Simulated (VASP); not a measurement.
These are PBEsol GGA, VASP's PBE PAW potentials (set 64) (plane waves; VASP 6.6.1) values and carry that method's errors.

VASP ran on this input.

**POSCAR**
```
PbF2(111) slab
1
    4.1688982258     0.0000000000     0.0000000000
   -2.0844491129     3.6103717442    -0.0000000000
   -0.0000000000    -0.0000000000    25.0998379733
F Pb
6 3
Direct
  0.6666670000   0.3333330000   0.3304820000
  0.3333330000   0.6666670000   0.4660960000
  0.0000000000   0.0000000000   0.3982890000
  0.0000000000   0.0000000000   0.6017110000
  0.6666670000   0.3333330000   0.5339040000
  0.3333330000   0.6666670000   0.6695180000
  0.3333330000   0.6666670000   0.3643860000
  0.0000000000   0.0000000000   0.5000000000
  0.6666670000   0.3333330000   0.6356140000
```

File KPOINTS:
```
Automatic mesh
0
Gamma
6 6 1
0 0 0
```

**INCAR**
```
SYSTEM = PbF2(111) slab
PREC = Normal; ENCUT = 450; LREAL = .False.
LASPH = .True.
EDIFF = 1E-5; NELM = 100; NELMIN = 4
ALGO = Normal; LMAXMIX = 4
ISMEAR = 0; SIGMA = 0.05
GGA = PS
IBRION = 2; NSW = 50; ISIF = 2
EDIFFG = -0.03
LWAVE = .True.; LCHARG = .False.
DIPOL = 0.5 0.5 0.5
LDIPOL = .True.; IDIPOL = 3
```

POTCAR, in this order: F Pb_d (PBE.64 set). Program: vasp_std.

Problem. Predict the energy per atom (σ→0).

Solution. 
```yaml
energy per atom (σ→0): -4.930 eV/atom
```

File OSZICAR:
```
...
DAV:   1    -0.443573449281E+02    0.77837E-02   -0.54797E+00   700   0.118E+01    0.271E-01
DAV:   2    -0.443680303015E+02   -0.10685E-01   -0.11630E-01   826   0.201E+00    0.108E-01
DAV:   3    -0.443678782517E+02    0.15205E-03   -0.29497E-03  1010   0.447E-01    0.814E-02
DAV:   4    -0.443673665300E+02    0.51172E-03   -0.52466E-04  1008   0.407E-01    0.294E-02
DAV:   5    -0.443672634832E+02    0.10305E-03   -0.46686E-04   994   0.265E-01    0.151E-02
DAV:   6    -0.443672935057E+02   -0.30023E-04   -0.16622E-04   860   0.854E-02    0.102E-02
DAV:   7    -0.443672953438E+02   -0.18380E-05   -0.35985E-05   632   0.715E-02
  11 F= -.44367295E+02 E0= -.44367295E+02  d E =-.687292E-03
```

The cell is a thin slab with vacuum, built from PbF2 (fluorite, the β form): (111) face.
